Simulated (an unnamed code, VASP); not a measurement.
# One calculation of LiAl2B2, two programs

INCAR

```
SYSTEM = LiAl2B2
PREC = Accurate
ENCUT = 600
EDIFF = 1E-6
ISMEAR = 0
SIGMA = 0.1
LREAL = .False.
LASPH = .True.
NELM = 100
ALGO = Normal
ISIF = 3
LWAVE = .False.
LCHARG = .False.
GGA = PE
IBRION = 2
NSW = 100
EDIFFG = -0.01
```

Contents of KPOINTS:

```
regular mesh
0
Gamma
  12 12 6
  0 0 0
```

The input POSCAR:

```
LiAl2B2
1.0
    2.9994995632      0.0000000000      0.0000000000
   -1.4997497816      2.5976428204      0.0000000000
    0.0000000000      0.0000000000      7.7521174595
Li Al B
1 2 2
Direct
    0.0000000000      0.0000000000      0.0633337306
    0.0000000000      0.0000000000      0.4636647619
    0.3333333333      0.6666666667      0.7616191815
    0.3333333333      0.6666666667      0.2679389503
    0.6666666667      0.3333333333      0.2711205157
```

Input for the unnamed code:

```yaml
crystal:
  lattice:
    - [2.9994995632, 0.0, 0.0]
    - [-1.4997497816, 2.5976428204, 0.0]
    - [0.0, 0.0, 7.7521174595]
  atoms:
    - { symbol: Li, position: [0.0, 0.0, 0.0633337306] }
    - { symbol: Al, position: [0.0, 0.0, 0.4636647619] }
    - { symbol: Al, position: [0.3333333333, 0.6666666667, 0.7616191815] }
    - { symbol: B, position: [0.3333333333, 0.6666666667, 0.2679389503] }
    - { symbol: B, position: [0.6666666667, 0.3333333333, 0.2711205157] }
basis:
  ecutwfc: 420
kpoints:
  mp_grid: { grid: [12, 12, 6] }
hamiltonian:
  xc: pbe
scf:
  occupations: { method: gaussian, width: 0.1 }
output:
  forces: true
  stress: true
  eigenvalues: true
  write_density: true
  write_potential: true
  elf: true
  volumetric_format: npy
relax:
  adjacent_minimum: "off"
  f_tol: 0.01
  max_steps: 80
  cell: { stress_tol: 0.05 }
```

Alike in both runs: task relaxation of cell and atoms; functional PBE; k mesh 12 × 12 × 6; occupations gaussian, width 0.1 eV; no spin polarisation.

```csv
,VASP,unnamed code
version,VASP 6.6.1,unnamed code
potentials or method,"VASP PAW PBE potentials, release 64 (Li_sv, Al, B)","scalar-relativistic, plane waves, PAW"
plane-wave cutoff (eV),600,420
valence electrons in the cell,15,15
```

|  | VASP | unnamed code | unnamed code less VASP |
| --- | --- | --- | --- |
| gap on the k mesh at the Fermi level, each at its own relaxed structure (eV) | none | none | - |
| relaxed volume (Å³/atom) | 12.13 | 12.15 | +0.015 |
| relaxed cell length with the largest relative difference (Å) | 7.771 | 7.778 | +0.0075 |
| energy change over the relaxation (meV/atom) | -1 | -1 | 0.0 |

A gap of «none» marks a metal or a gap that the smearing closes.

Caveats: the cutoff is under 1.25 times the usual one of these potentials, so pressure, stress and relaxed cells hold a basis-set (Pulay) error (VASP).

Cost of the runs:

|  | unnamed code | VASP |
| --- | --- | --- |
| wall time | 28 s | not given |
| run on | 1 thread | 1 core |
| processor | Intel Xeon 6975P-C (Granite Rapids) | Intel Xeon Platinum 8488C (Sapphire Rapids) |
| launch command | `dft run input.yaml --threads 1 --pin off --max-ram 2048MiB --backend cpu --events-out ev --progress --plain --runs-dir out` | `mpirun -np 1 vasp_std > vasp.out` |

Each run was timed once on a host shared with other jobs, which can slow it. The unnamed code's time covers its whole relaxation, of 6 steps. The unnamed code was a development build.
